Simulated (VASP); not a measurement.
Calculation: PBE GGA, VASP's PBE PAW potentials (set 64) (plane waves; VASP).

VASP input:

**INCAR**
```
SIGMA  =  0.05
SYSTEM  =  Ge(100) film of 17 layers, H-ended
LMAXMIX  =  4
SYMPREC  =  1E-4
NSW  =  60   ! most ionic steps
EDIFFG  =  -0.03   ! ionic stop
EDIFF  =  1E-5   ! SCF stop (eV)
IBRION  =  2
LCHARG  =  .FALSE.
ALGO  =  Normal
LASPH  =  .TRUE.
ISMEAR  =  0
LWAVE  =  .TRUE.
ENCUT  =  350   ! plane-wave cut-off (eV)
LREAL  =  Auto
NELMIN  =  4
ISIF  =  2
PREC  =  Normal
NELM  =  100
GGA  =  PE
```

File POSCAR:
```
Ge(100) film of 17 layers, H-ended
1
    4.0729350000     0.0000000000     0.0000000000
    0.0000000000     4.0729350000     0.0000000000
    0.0000000000     0.0000000000    38.9620000000
Ge H
17 4
Direct
  0.0000000000   0.0000000000   0.2043270000
  0.5000000000   0.0000000000   0.2412860000
  0.5000000000   0.5000000000   0.2782450000
  0.0000000000   0.5000000000   0.3152050000
  0.0000000000   0.0000000000   0.3521640000
  0.5000000000   0.0000000000   0.3891230000
  0.5000000000   0.5000000000   0.4260820000
  0.0000000000   0.5000000000   0.4630410000
  0.0000000000   0.0000000000   0.5000000000
  0.5000000000   0.0000000000   0.5369590000
  0.5000000000   0.5000000000   0.5739180000
  0.0000000000   0.5000000000   0.6108770000
  0.0000000000   0.0000000000   0.6478360000
  0.5000000000   0.0000000000   0.6847950000
  0.5000000000   0.5000000000   0.7217550000
  0.0000000000   0.5000000000   0.7587140000
  0.0000000000   0.0000000000   0.7956730000
  0.0000000000   0.2968380000   0.1796620000
  0.0000000000  -0.2968380000   0.1796620000
  0.2968380000   0.0000000000   0.8203380000
 -0.2968380000   0.0000000000   0.8203380000
```

### KPOINTS
```
Automatic mesh
0
Gamma
8 8 1
0 0 0
```

POTCAR, in this order: Ge H (PBE.64 set). Program: vasp_std.

Question: What will the output report for the number of irreducible k-points (NKPTS), largest plane-wave count, number of space-group operations, FFT grid (NGX, NGY, NGZ)?

Answer: 
The number of irreducible k-points (NKPTS) comes out as 15. The largest plane-wave count is 9638, the number of space-group operations is 8 and the FFT grid (NGX, NGY, NGZ) comes out as 20 × 20 × 180.

The cell is a thin slab with vacuum, built from Ge (diamond).
